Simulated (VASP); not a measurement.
Method: PBE GGA, VASP's PBE PAW potentials (set 64) (plane waves; VASP).

VASP ran on this input.

**KPOINTS**
```
K-points
0
G
 4 5 1
0 0 0
```

### INCAR
```
ALGO = Normal
DIPOL = 0.5 0.5 0.5
EDIFF = 1E-5
EDIFFG = -0.03
ENCUT = 400
GGA = PE
IBRION = 2
IDIPOL = 3
ISIF = 2
ISMEAR = 0
LASPH = .TRUE.
LCHARG = .FALSE.
LDIPOL = .TRUE.
LMAXMIX = 4
LREAL = .FALSE.
LWAVE = .TRUE.
NELM = 100
NELMIN = 4
NSW = 50
PREC = Normal
SIGMA = 0.05
SYSTEM = BeTe(110) slab
```

File POSCAR:
```
BeTe(110) slab
1.0
  5.6686569874   0.0000000000   0.0000000000
  0.0000000000   4.0083456167   0.0000000000
  0.0000000000   0.0000000000  31.1363772234
Be Te
8 8
Direct
  0.0000000000   0.0000000000   0.7252860000
  0.5000000000   0.5000000000   0.6609190000
  0.0000000000   0.0000000000   0.5965510000
  0.5000000000   0.5000000000   0.5321840000
  0.0000000000   0.0000000000   0.4678160000
  0.5000000000   0.5000000000   0.4034490000
  0.0000000000   0.0000000000   0.3390810000
  0.5000000000   0.5000000000   0.2747140000
  0.2500000000   0.0000000000   0.6609190000
  0.7500000000   0.5000000000   0.7252860000
  0.2500000000   0.0000000000   0.5321840000
  0.7500000000   0.5000000000   0.5965510000
  0.2500000000   0.0000000000   0.4034490000
  0.7500000000   0.5000000000   0.4678160000
  0.2500000000   0.0000000000   0.2747140000
  0.7500000000   0.5000000000   0.3390810000
```

POTCAR, in this order: Be Te (PBE.64 set). Program: vasp_std.

Output of the run:

File OSZICAR:
```
...
DAV:   7    -0.595932426301E+02    0.15225E-05   -0.91855E-06   599   0.122E-02
   4 F= -.59593243E+02 E0= -.59593243E+02  d E =-.149889E+00
       N       E                     dE             d eps       ncg     rms          rms(c)
DAV:   1    -0.596795833912E+02   -0.86339E-01   -0.16377E+01   738   0.147E+01    0.237E+00
DAV:   2    -0.597325549485E+02   -0.52972E-01   -0.65677E-01   900   0.286E+00    0.763E-01
DAV:   3    -0.597364356347E+02   -0.38807E-02   -0.32921E-02   979   0.693E-01    0.642E-01
DAV:   4    -0.597380910978E+02   -0.16555E-02   -0.19648E-03   972   0.182E-01    0.437E-01
DAV:   5    -0.597402164297E+02   -0.21253E-02   -0.28007E-03   836   0.211E-01    0.140E-01
DAV:   6    -0.597404790600E+02   -0.26263E-03   -0.46588E-04   916   0.823E-02    0.919E-02
DAV:   7    -0.597404792272E+02   -0.16720E-06   -0.57503E-05   892   0.274E-02
   5 F= -.59740479E+02 E0= -.59740479E+02  d E =-.297126E+00
       N       E                     dE             d eps       ncg     rms          rms(c)
DAV:   1    -0.597638135546E+02   -0.23334E-01   -0.18792E+00   738   0.500E+00    0.101E+00
DAV:   2    -0.597716568179E+02   -0.78433E-02   -0.86204E-02   900   0.103E+00    0.233E-01
DAV:   3    -0.597718337572E+02   -0.17694E-03   -0.24556E-03   939   0.210E-01    0.191E-01
DAV:   4    -0.597720605378E+02   -0.22678E-03   -0.41448E-04   924   0.863E-02    0.952E-02
DAV:   5    -0.597722121481E+02   -0.15161E-03   -0.17592E-04   900   0.541E-02    0.235E-02
DAV:   6    -0.597722289117E+02   -0.16764E-04   -0.21306E-05   667   0.180E-02    0.213E-02
DAV:   7    -0.597722338191E+02   -0.49075E-05   -0.80778E-06   577   0.115E-02
   6 F= -.59772234E+02 E0= -.59772234E+02  d E =-.317546E-01
       N       E                     dE             d eps       ncg     rms          rms(c)
DAV:   1    -0.597730757752E+02   -0.84686E-03   -0.10546E-01   739   0.119E+00    0.236E-01
DAV:   2    -0.597735106814E+02   -0.43491E-03   -0.48418E-03   900   0.245E-01    0.532E-02
DAV:   3    -0.597735176115E+02   -0.69301E-05   -0.13932E-04   947   0.499E-02    0.443E-02
DAV:   4    -0.597735292893E+02   -0.11678E-04   -0.20633E-05   660   0.206E-02    0.211E-02
DAV:   5    -0.597735388432E+02   -0.95539E-05   -0.14583E-05   604   0.165E-02
   7 F= -.59773539E+02 E0= -.59773539E+02  d E =-.330596E-01
       N       E                     dE             d eps       ncg     rms          rms(c)
DAV:   1    -0.597838449087E+02   -0.10316E-01   -0.50352E-01   738   0.272E+00    0.363E-01
DAV:   2    -0.597855957275E+02   -0.17508E-02   -0.19091E-02   907   0.493E-01    0.132E-01
DAV:   3    -0.597856622236E+02   -0.66496E-04   -0.52993E-04  1020   0.990E-02    0.103E-01
DAV:   4    -0.597857256103E+02   -0.63387E-04   -0.94789E-05   906   0.442E-02    0.486E-02
DAV:   5    -0.597857653638E+02   -0.39754E-04   -0.61118E-05   851   0.323E-02    0.125E-02
DAV:   6    -0.597857687978E+02   -0.34340E-05   -0.83053E-06   575   0.114E-02
   8 F= -.59785769E+02 E0= -.59785769E+02  d E =-.122300E-01
       N       E                     dE             d eps       ncg     rms          rms(c)
DAV:   1    -0.597874447400E+02   -0.16794E-02   -0.28651E-01   738   0.205E+00    0.281E-01
DAV:   2    -0.597884515397E+02   -0.10068E-02   -0.10896E-02   907   0.372E-01    0.969E-02
DAV:   3    -0.597884932021E+02   -0.41662E-04   -0.29796E-04  1020   0.747E-02    0.751E-02
DAV:   4    -0.597885322706E+02   -0.39068E-04   -0.54513E-05   834   0.338E-02    0.347E-02
DAV:   5    -0.597885545741E+02   -0.22303E-04   -0.33073E-05   739   0.248E-02    0.901E-03
DAV:   6    -0.597885567504E+02   -0.21763E-05   -0.62756E-06   558   0.102E-02
   9 F= -.59788557E+02 E0= -.59788557E+02  d E =-.150179E-01
       N       E                     dE             d eps       ncg     rms          rms(c)
DAV:   1    -0.597929842942E+02   -0.44297E-02   -0.59501E-01   738   0.291E+00    0.485E-01
DAV:   2    -0.597947265049E+02   -0.17422E-02   -0.21976E-02   899   0.555E-01    0.147E-01
DAV:   3    -0.597947416065E+02   -0.15102E-04   -0.10442E-03  1004   0.139E-01    0.115E-01
DAV:   4    -0.597947815350E+02   -0.39929E-04   -0.15566E-04   964   0.473E-02    0.552E-02
DAV:   5    -0.597948027990E+02   -0.21264E-04   -0.21017E-05   660   0.222E-02    0.247E-02
DAV:   6    -0.597948160495E+02   -0.13251E-04   -0.22970E-05   700   0.203E-02    0.904E-03
DAV:   7    -0.597948208874E+02   -0.48379E-05   -0.82253E-06   572   0.108E-02
  10 F= -.59794821E+02 E0= -.59794821E+02  d E =-.626414E-02
       N       E                     dE             d eps       ncg     rms          rms(c)
DAV:   1    -0.597948602417E+02   -0.44192E-04   -0.65295E-03   741   0.305E-01    0.546E-02
DAV:   2    -0.597948806027E+02   -0.20361E-04   -0.24135E-04   899   0.580E-02    0.121E-02
DAV:   3    -0.597948817364E+02   -0.11337E-05   -0.82900E-06   611   0.145E-02    0.877E-03
DAV:   4    -0.597948846055E+02   -0.28692E-05   -0.37397E-06   606   0.903E-03
  11 F= -.59794885E+02 E0= -.59794885E+02  d E =-.632786E-02
       N       E                     dE             d eps       ncg     rms          rms(c)
DAV:   1    -0.597964914661E+02   -0.16097E-02   -0.46855E-01   738   0.246E+00    0.346E-01
DAV:   2    -0.597987209504E+02   -0.22295E-02   -0.25204E-02   897   0.538E-01    0.114E-01
DAV:   3    -0.597986939115E+02    0.27039E-04   -0.49009E-04   956   0.985E-02    0.945E-02
DAV:   4    -0.597986820585E+02    0.11853E-04   -0.10106E-04   900   0.411E-02    0.419E-02
DAV:   5    -0.597986886112E+02   -0.65527E-05   -0.31744E-05   761   0.210E-02
  12 F= -.59798689E+02 E0= -.59798689E+02  d E =-.380401E-02
       N       E                     dE             d eps       ncg     rms          rms(c)
DAV:   1    -0.597987127907E+02   -0.30732E-04   -0.92400E-02   738   0.109E+00    0.160E-01
DAV:   2    -0.597991565336E+02   -0.44374E-03   -0.49914E-03   898   0.239E-01    0.472E-02
DAV:   3    -0.597991529118E+02    0.36218E-05   -0.97562E-05   940   0.441E-02    0.382E-02
DAV:   4    -0.597991526658E+02    0.24600E-06   -0.17604E-05   617   0.180E-02
  13 F= -.59799153E+02 E0= -.59799153E+02  d E =-.426806E-02
       N       E                     dE             d eps       ncg     rms          rms(c)
DAV:   1    -0.598009102707E+02   -0.17574E-02   -0.21517E-01   738   0.172E+00    0.226E-01
DAV:   2    -0.598016316887E+02   -0.72142E-03   -0.83015E-03   899   0.315E-01    0.763E-02
DAV:   3    -0.598016270402E+02    0.46485E-05   -0.19925E-04   956   0.620E-02    0.578E-02
DAV:   4    -0.598016263327E+02    0.70753E-06   -0.32739E-05   738   0.247E-02
  14 F= -.59801626E+02 E0= -.59801626E+02  d E =-.247367E-02
       N       E                     dE             d eps       ncg     rms          rms(c)
DAV:   1    -0.598017892288E+02   -0.16219E-03   -0.15978E-01   738   0.148E+00    0.197E-01
DAV:   2    -0.598023195330E+02   -0.53030E-03   -0.60973E-03   900   0.270E-01    0.663E-02
DAV:   3    -0.598023189909E+02    0.54213E-06   -0.15421E-04   956   0.538E-02    0.484E-02
DAV:   4    -0.598023201402E+02   -0.11493E-05   -0.22369E-05   626   0.209E-02
  15 F= -.59802320E+02 E0= -.59802320E+02  d E =-.316747E-02
       N       E                     dE             d eps       ncg     rms          rms(c)
DAV:   1    -0.598020254509E+02    0.29354E-03   -0.37647E-01   738   0.222E+00    0.322E-01
DAV:   2    -0.598037700620E+02   -0.17446E-02   -0.19853E-02   898   0.478E-01    0.108E-01
DAV:   3    -0.598037404940E+02    0.29568E-04   -0.34126E-04   931   0.905E-02    0.876E-02
DAV:   4    -0.598037351199E+02    0.53741E-05   -0.10091E-04   916   0.444E-02    0.453E-02
DAV:   5    -0.598037443737E+02   -0.92538E-05   -0.37433E-05   836   0.217E-02
  16 F= -.59803744E+02 E0= -.59803744E+02  d E =-.142423E-02
```

OUTCAR:
```
------------------------ aborting loop because EDIFF is reached ----------------------------------------
  FORCE on cell =-STRESS in cart. coord.  units (eV):
  Direction    XX          YY          ZZ          XY          YZ          ZX
  --------------------------------------------------------------------------------------
  Total       -0.7242553     -1.3454139     -0.5259614      0.0000000      0.0000000      0.0000000
  in kB       -1.6401700     -3.0468641     -1.1911078      0.0000000      0.0000000      0.0000000
  external PRESSURE =      -1.9593806 kB  Pullay stress =       0.0000000 kB
  volume of cell :      707.48
      direct lattice vectors                 reciprocal lattice vectors
     5.668656987  0.000000000  0.000000000     0.176408628  0.000000000  0.000000000
     0.000000000  4.008345617  0.000000000     0.000000000  0.249479485  0.000000000
     0.000000000  0.000000000 31.136377223     0.000000000  0.000000000  0.032116774
  FREE ENERGIE OF THE ION-ELECTRON SYSTEM (eV)
  ---------------------------------------------------
  free  energy   TOTEN  =       -59.8037443737 eV

  energy  without entropy=      -59.8037443737  energy(sigma->0) =      -59.80374437

 reached required accuracy - stopping structural energy minimisation
```
(Selected blocks of OUTCAR.)

File CONTCAR:
```
BeTe(110) slab
   1.00000000000000
     5.6686569874000003    0.0000000000000000    0.0000000000000000
     0.0000000000000000    4.0083456166999998    0.0000000000000000
     0.0000000000000000    0.0000000000000000   31.1363772234000002
  Be              Te
     8     8
Direct
     0.9400201762177146    0.0000000000000000    0.7099892587451052
     0.5136421058455154    0.5000000000000000    0.6634798896122587
     0.0100375955574677    0.0000000000000000    0.5960728938519572
     0.5113181824315479    0.5000000000000000    0.5326910396305410
     0.0113181824315478    0.0000000000000000    0.4673089603694592
     0.5100375955574675    0.5000000000000000    0.4039271061480427
     0.0136421058455154    0.0000000000000000    0.3365201103877414
     0.4400201762177145    0.5000000000000000    0.2900107412548948
     0.2627350496371869    0.0000000000000000    0.6608596923364487
     0.7426880383273743    0.5000000000000000    0.7307691331695387
     0.2607588700376338    0.0000000000000000    0.5319324722319315
     0.7587999819455596    0.5000000000000000    0.5973658210708167
     0.2587999819455596    0.0000000000000000    0.4026341789291835
     0.7607588700376339    0.5000000000000000    0.4680675277680687
     0.2426880383273742    0.0000000000000000    0.2692308668304613
     0.7627350496371873    0.5000000000000000    0.3391403076635514
```

File OUTCAR:
```
 val. band max:       -0.0490436716   @ k =   0.0000   0.0000   0.0000

 cond. band min:       1.7440304874   @ k =   0.0000   0.4000   0.0000


 Fermi energy:         0.2103981915

 k-point     1 :       0.0000    0.0000    0.0000
  band No.  band energies     occupation
      1     -12.0759      2.00000
      2     -11.8300      2.00000
      3     -11.4426      2.00000
      4     -10.9745      2.00000
      5     -10.6199      2.00000
      6     -10.4265      2.00000
      7     -10.3452      2.00000
      8     -10.3346      2.00000
      9      -4.9320      2.00000
     10      -4.7053      2.00000
     11      -4.3966      2.00000
     12      -4.1239      2.00000
     13      -3.8339      2.00000
     14      -3.4395      2.00000
     15      -3.3409      2.00000
     16      -3.1092      2.00000
     17      -2.6336      2.00000
     18      -2.5742      2.00000
     19      -2.4859      2.00000
     20      -2.2622      2.00000
     21      -2.1223      2.00000
     22      -1.8897      2.00000
     23      -1.7881      2.00000
     24      -1.4059      2.00000
     25      -1.2137      2.00000
     26      -0.9238      2.00000
     27      -0.9132      2.00000
     28      -0.5090      2.00000
     29      -0.4405      2.00000
     30      -0.2530      2.00000
     31      -0.2164      2.00000
     32      -0.0490      2.00000
     33       2.1417      0.00000
     34       2.4677      0.00000
     35       2.8245      0.00000
     36       2.9553      0.00000
     37       3.1303      0.00000
     38       3.4706      0.00000
     39       3.6301      0.00000
     40       3.6719      0.00000
     41       3.7362      0.00000

 k-point     2 :       0.2500    0.0000    0.0000
  band No.  band energies     occupation
      1     -11.8902      2.00000
      2     -11.6633      2.00000
      3     -11.3179      2.00000
      4     -10.9335      2.00000
      5     -10.7259      2.00000
      6     -10.7173      2.00000
      7     -10.5151      2.00000
...
```

Unless said otherwise, spin-orbit coupling is left out, though it shifts the bands of the heavy elements here.

The cell is a thin slab with vacuum, built from BeTe (zinc blende): (110) face.
